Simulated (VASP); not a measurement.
Computed with SCAN meta-GGA, VASP's PBE PAW potentials (set 64) (plane waves; VASP).

Input for VASP

### KPOINTS
```
Automatic mesh
0
Gamma
6 6 4
0 0 0
```

### INCAR
```
# general
SYSTEM   =  PtSe2
PREC     =  Accurate
ENCUT    =  400
LREAL    =  .False.
LASPH    =  .True.

# electronic loop
EDIFF    =  1E-6
NELM     =  100
ALGO     =  Normal
LMAXMIX  =  6
LMIXTAU  =  .True.

# smearing
ISMEAR   =  0
SIGMA    =  0.05

# functional
METAGGA  =  SCAN

# ions
IBRION   =  2
NSW      =  60
ISIF     =  3
EDIFFG   =  -0.02

# output
LWAVE    =  .False.
LCHARG   =  .False.
```

**POSCAR**
```
PtSe2
1.0
  3.7154082142   0.0000000000   0.0000000000
 -1.8577041071   3.2176383924   0.0000000000
  0.0000000000   0.0000000000   5.4951095298
Se Pt
2 1
Direct
  0.3333330000   0.6666670000   0.2326339650
  0.6666670000   0.3333330000   0.7673660350
  0.0000000000   0.0000000000   0.0000000000
```

POTCAR, in this order: Se Pt (PBE.64 set). Program: vasp_std.

Predict the energy per atom (σ→0), volume per atom.

```json
{
  "energy per atom (σ→0)": "-37.323 eV/atom",
  "volume_per_atom": "22.30 Å³/atom"
}
```

### OSZICAR
```
...
DAV:   6    -0.111967593305E+03    0.42693E-04   -0.10540E-04   734   0.118E-01    0.148E-02
DAV:   7    -0.111967635574E+03   -0.42269E-04   -0.49516E-05   734   0.842E-02    0.415E-03
DAV:   8    -0.111967623951E+03    0.11623E-04   -0.65507E-06   755   0.256E-02    0.300E-03
DAV:   9    -0.111967625704E+03   -0.17527E-05   -0.30909E-07   360   0.564E-03    0.157E-03
DAV:  10    -0.111967622663E+03    0.30411E-05   -0.26841E-07   360   0.558E-03    0.458E-04
DAV:  11    -0.111967624092E+03   -0.14293E-05   -0.98714E-08   360   0.354E-03    0.355E-04
DAV:  12    -0.111967623911E+03    0.18142E-06   -0.99056E-09   360   0.934E-04
  21 F= -.11196762E+03 E0= -.11196762E+03  d E =-.397726E-03
```

The structure comes from a measured PtSe2 entry (P-3m1) of the Crystallography Open Database, whose conditions weren't checked. This run relaxes it. PtSe2 is layered, and SCAN was run without a dispersion correction: c comes out at 5.65 Å, against 5.03 Å in the entry, so the volume is too large. Symmetry was kept, so distortions that lower it aren't found. The start is the result of an earlier pass, yet this one still stretched c from 5.50 to 5.65 Å for a gain of under 3 meV per cell. The energy is nearly flat along c, so c and the volume are only roughly settled.
